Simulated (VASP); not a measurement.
# YGe2Rh2 (P1) in VASP: a series of runs, part 2 of 2

VASP 6.6.1. The steps go on from the part before.

**3. Single point, PBE**

INCAR reads:

```
SYSTEM = YGe2Rh2
PREC = Accurate ; ENCUT = 410
EDIFF = 1E-6 ; ISMEAR = 0
SIGMA = 0.1 ; LREAL = .False.
LASPH = .True. ; NELM = 120
ALGO = Normal ; ISIF = 2
LWAVE = .False. ; LCHARG = .False.
GGA = PE ; NBANDS = 42
GGA_COMPAT = .False.
```

KPOINTS reads:

```
regular mesh
0
Gamma
  4 4 3
  0 0 0
```

POSCAR reads:

```
YGe2Rh2
1.0
   -0.0649000000      3.9775180000      0.0384830000
    3.9681990000     -0.0649000000      0.1470850000
    1.7686980000      1.9084410000     -4.8747140000
Y Ge Rh
1 2 2
Direct
    0.0266619125     -0.0386578486      0.0328136257
    0.4140717042      0.4013577331      0.2020892761
    0.6426283651      0.6576880297      0.7526206278
    0.7510487745      0.2245748119      0.4928215678
    0.2507316934      0.7424552481      0.5149682500
```

Potentials or basis: VASP PAW PBE potentials, release 64 (Y_sv, Ge_d, Rh_pv).

Command:

```sh
> cat potpaw_PBE.64/Y_sv/POTCAR potpaw_PBE.64/Ge_d/POTCAR potpaw_PBE.64/Rh_pv/POTCAR > POTCAR
> mpirun -np 1 vasp_std > vasp.out
```

OUTCAR:

```text
SYSTEM = YGe2Rh2
   PREC = Accurate
   ENCUT = 410
   EDIFF = 1E-6
   ISMEAR = 0
   LREAL = .False.
   LASPH = .True.
   NELM = 120
   ISIF = 2
   GGA = PE

 ion  position               nearest neighbor table
   1  0.027  0.961  0.033-   2 2.83   2 2.86   4 2.91   3 2.93   3 2.95   2 2.95   5 2.99   5 3.08
                             2 3.09   4 3.16   5 3.23   4 3.26   3 3.27   4 3.42   5 3.43   3 3.44
   2  0.414  0.401  0.202-   3 2.25   4 2.39   5 2.42   4 2.54   5 2.62   1 2.83   1 2.86   1 2.95
                             1 3.09
   3  0.643  0.658  0.753-   4 2.24   2 2.25   5 2.30   5 2.33   4 2.50   1 2.93   1 2.95   1 3.27
                             1 3.44   1 3.57
   4  0.751  0.225  0.493-   3 2.24   2 2.39   3 2.50   2 2.54   5 2.67   5 2.81   5 2.87   5 2.91
                             1 2.91   1 3.16   1 3.26   1 3.42
   5  0.251  0.742  0.515-   3 2.30   3 2.33   2 2.42   2 2.62   4 2.67   4 2.81   4 2.87   4 2.91
                             1 2.99   1 3.08   1 3.23   1 3.43

  LATTYP: Found a triclinic cell.
 ALAT       =     3.9782335768
 B/A-ratio  =     1.4356344766
 C/A-ratio  =     3.6140452959
 COS(alpha) =     0.0148399745
 COS(beta)  =     0.6629901771
 COS(gamma) =     0.7190032216

  Lattice vectors:

 A1 = (   0.0649000000,  -3.9775180000,  -0.0384830000)
 A2 = (   4.0330990000,  -4.0424180000,   0.1086020000)
 A3 = (  -9.5752960000,  -9.7336770000,   4.5035780000)

Analysis of symmetry for initial positions (statically):
=====================================================================
 Subroutine PRICEL returns:
 Original cell was already a primitive cell.

 Routine SETGRP: Setting up the symmetry group for a
 triclinic supercell.

 Subroutine GETGRP returns: Found  1 space group operations
 (whereof  1 operations were pure point group operations)
 out of a pool of  2 trial point group operations.

The static configuration has the point symmetry C_1 .

Analysis of symmetry for dynamics (positions and initial velocities):
=====================================================================
 Subroutine PRICEL returns:
 Original cell was already a primitive cell.

 Routine SETGRP: Setting up the symmetry group for a
 triclinic supercell.

 Subroutine GETGRP returns: Found  1 space group operations
 (whereof  1 operations were pure point group operations)
 out of a pool of  2 trial point group operations.

The dynamic configuration has the point symmetry C_1 .

 Subroutine INISYM returns: Found  1 space group operations
 (whereof  1 operations are pure point group operations),
 and found     1 'primitive' translations

----------------------------------------------------------------------------------------

                                     Primitive cell

  volume of cell :      78.2687

  direct lattice vectors                    reciprocal lattice vectors
    -0.064900000  3.977518000  0.038483000     0.000455685  0.250470173  0.098223920
     3.968199000 -0.064900000  0.147085000     0.248665124  0.003172456  0.091465459
     1.768698000  1.908441000 -4.874714000     0.007506583  0.002073037 -0.201605028

  length of vectors
     3.978233577  3.971454307  5.525692377     0.269041732  0.264972335  0.201755380

  position of ions in fractional coordinates (direct lattice)
     0.026661913  0.961342151  0.032813626
     0.414071704  0.401357733  0.202089276
[... 42 lines left out ...]
  0.500000  0.000000  0.000000      1.000000
  0.000000  0.250000 -0.000000      2.000000
  0.250000  0.250000  0.000000      2.000000
  0.500000  0.250000 -0.000000      2.000000
[... 16 lines left out ...]
  0.000000 -0.250000  0.333333      2.000000
  0.250000 -0.250000  0.333333      2.000000
 [... further k-points ...]
   k-points           NKPTS =     26   k-points in BZ     NKDIM =     26   number of bands    NBANDS=     42
   number of dos      NEDOS =    301   number of ions     NIONS =      5
   total plane-waves  NPLWV =  28224
   dimension x,y,z NGX =    28 NGY =   28 NGZ =   36
   dimension x,y,z NGXF=    56 NGYF=   56 NGZF=   72
   ions per type =               1   2   2
   NGX,Y,Z   is equivalent  to a cutoff of  11.70, 11.72, 10.83 a.u.
   NGXF,Y,Z  is equivalent  to a cutoff of  23.40, 23.44, 21.66 a.u.
 SYSTEM =  YGe2Rh2
   PREC   = accura    normal or accurate (medium, high low for compatibility)
   ISTART =      0    job   : 0-new  1-cont  2-samecut
   ICHARG =      2    charge: 1-file 2-atom 10-const
   ISPIN  =      1    spin polarized calculation?
   LNONCOLLINEAR =      F non collinear calculations
   LSORBIT =      F    spin-orbit coupling
   LASPH  =      T    aspherical Exc in radial PAW
   ENCUT  =  410.0 eV  30.13 Ry    5.49 a.u.   6.57  6.56  9.12*2*pi/ulx,y,z
   NELM   =    120;   NELMIN=  2; NELMDL= -5     # of ELM steps
   EDIFF  = 0.1E-05   stopping-criterion for ELM
   LREAL  =      F    real-space projection
   EDIFFG = 0.1E-04   stopping-criterion for IOM
   NSW    =      0    number of steps for IOM
   IBRION =     -1    ionic relax: 0-MD 1-quasi-New 2-CG
   NFREE  =      0    steps in history (QN), initial steepest desc. (CG)
   ISIF   =      2    stress and relaxation
   ISYM   =      2    0-nonsym 1-usesym 2-fastsym
   POTIM  = 0.5000    time-step for ionic-motion
   TEBEG  =    0.0;   TEEND  =   0.0 temperature during run
   PSTRESS=    0.0 pullay stress
   NELECT =      69.0000    total number of electrons
   NUPDOWN=      -1.0000    fix difference up-down
   EMIN   =  10.00;   EMAX   =-10.00  energy-range for DOS
   EFERMI =   0.00;   METHOD = LEGACY
   ISMEAR =     0;   SIGMA  =   0.10  broadening in eV -4-tet -1-fermi 0-gaus
   EFERMI_NEDOS =   21; number of points for ismear=-14 and -15
   IALGO  =     38    algorithm
   IMIX   =      4    mixing-type and parameters
     AMIX     =   0.40;   BMIX     =  1.00
     AMIX_MAG =   1.60;   BMIX_MAG =  1.00
  volume/ion in A,a.u.               =      15.65       105.64
  Fermi-wavevector in a.u.,A,eV,Ry     =   1.569743  2.966383 33.526001  2.464092
  Thomas-Fermi vector in A             =   2.671580
   LORBIT       =      0    0 simple, 1 ext, 2 COOP (PROOUT), +10 PAW based schemes
   GGA     = PE    functional components
   LHFCALC =     F    Hartree Fock is set to
   AEXX    =    0.0000 exact exchange contribution
   IVDW    =     0    specifies the selected vdW correction
   LEPSILON=     F    determine dielectric tensor
   LRPA    =     F    only Hartree local field effects (RPA)
 non-spin polarized calculation
 Gauss-broadening in eV      SIGMA  =   0.10
  energy-cutoff  :      410.00
  volume of cell :       78.27
 maximum number of plane-waves:      1493
 NGX is ok and might be reduce to    28
   NGX = 13   NGY = 13   NGZ = 19

 number of electron      68.9999991 magnetization

 Free energy of the ion-electron system (eV)
  ---------------------------------------------------
  ext. energy  EPLUGINS =         0.00000000
  ---------------------------------------------------
  free energy    TOTEN  =       -32.76785198 eV

  energy without entropy =      -32.75840173  energy(sigma->0) =      -32.76312685

 E-fermi :   9.2207     XC(G=0): -12.6236

 val. band max:        9.1695679222   @ k =   0.0000   0.5000   0.3333
 cond. band min:       9.2598499860   @ k =   0.2500   0.0000   0.3333
 fundamental gap:      0.0902820638
 Fermi energy:         9.2206696747

 k-point     1 :       0.0000    0.0000    0.0000
  band No.  band energies     occupation
      1     -37.5328      2.00000
      2     -37.5080      2.00000
      3     -37.3099      2.00000
      4     -37.2928      2.00000
      5     -37.2184      2.00000
      6     -37.1333      2.00000
[... 1069 lines left out ...]
     41      14.0187      0.00000
     42      15.0252      0.00000

 [... further k-points ...]

------------------------ aborting loop because EDIFF is reached ----------------------------------------

  FORCE on cell =-STRESS in cart. coord.  units (eV):
  Direction    XX          YY          ZZ          XY          YZ          ZX
  --------------------------------------------------------------------------------------
  -------------------------------------------------------------------------------------
  Total       11.3103561     12.3290802     14.2087272      1.9599174     -1.3925956     -0.2143932
  in kB      231.5253412    252.3788363    290.8556014     40.1199173    -28.5067218     -4.3886737
  external PRESSURE =     258.2532596 kB  Pullay stress =       0.0000000 kB

 VOLUME and BASIS-vectors are now :
 -----------------------------------------------------------------------------
  energy-cutoff  :      410.00
  volume of cell :       78.27
      direct lattice vectors                 reciprocal lattice vectors
    -0.064900000  3.977518000  0.038483000     0.000455685  0.250470173  0.098223920
     3.968199000 -0.064900000  0.147085000     0.248665124  0.003172456  0.091465459
     1.768698000  1.908441000 -4.874714000     0.007506583  0.002073037 -0.201605028

 POSITION                                       TOTAL-FORCE (eV/Angst)
 -----------------------------------------------------------------------------------
      3.87110      0.10628     -0.01753         0.558355     -0.947838      1.163324
      1.92323      2.00661     -0.91016        -0.836353     -0.042287     -3.071257
      3.89929      3.94971     -3.54734        -2.130329     -0.019976     -0.323684
      1.71407      3.91326     -2.34043         3.019899      1.191975      0.820496
      3.84076      1.93189     -2.39147        -0.611572     -0.181873      1.411122
 -----------------------------------------------------------------------------------
    total drift:                               -0.000452      0.001171      0.001132

  FREE ENERGIE OF THE ION-ELECTRON SYSTEM (eV)
  ---------------------------------------------------
  free  energy   TOTEN  =       -32.7678519756 eV

  energy  without entropy=      -32.7584017322  energy(sigma->0) =      -32.76312685
```

stdout:

```text
POSCAR found type information on POSCAR Y GeRh
 POSCAR found :  3 types and       5 ions
 scaLAPACK will be used
 LDA part: xc-table for (Slater+PW92), standard interpolation
 POSCAR, INCAR and KPOINTS ok, starting setup
 FFT: planning ... GRIDC
 FFT: planning ... GRID_SOFT
 FFT: planning ... GRID
 WAVECAR not read
 entering main loop
```

Wall time 1.8 min (1 thread of Intel Xeon (Emerald Rapids), shared host); peak memory 0.22 GiB.

What came out:

| Quantity | Value |
| --- | --- |
| Free energy | -32.7679 eV |
| Pressure | 25.8 GPa |
| Largest force | 3.349 eV/Å |
| Band gap on the k mesh | zero (an odd number of electrons rules out a gap without spin polarisation) |

Forces on the atoms (eV/Å):
```
Y    0.558 -0.948  1.163
Ge  -0.836 -0.042 -3.071
Ge  -2.130 -0.020 -0.324
Rh   3.020  1.192  0.820
Rh  -0.612 -0.182  1.411
```

Stress tensor (GPa, compression positive):
```
23.15  4.01 -0.44
 4.01 25.24 -2.85
-0.44 -2.85 29.09
```

Levels at points of the mesh, in eV from the Fermi level:
```tsv
k point	band 33	band 34	band 35	band 36	band 37	band 38
(0.00, 0.00, 0.00)	-0.83	-0.55	-0.13	0.29	1.71	2.16
(0.50, 0.00, 0.00)	-2.17	-1.20	-0.30	1.76	2.32	3.33
(0.00, 0.50, 0.00)	-1.97	-1.32	-0.07	1.33	2.31	2.83
(0.50, 0.50, 0.00)	-1.55	-1.48	-1.13	0.49	1.44	3.51
```

Caveat: the k points lie up to 0.42 Å⁻¹ apart, too coarse for converged energies and pressures of a metal; forces of over 1 eV/Å act on the atoms, so gaps and moduli don't describe the material at rest.

The gap in the log of VASP goes by the Fermi energy; the results here count the filled bands.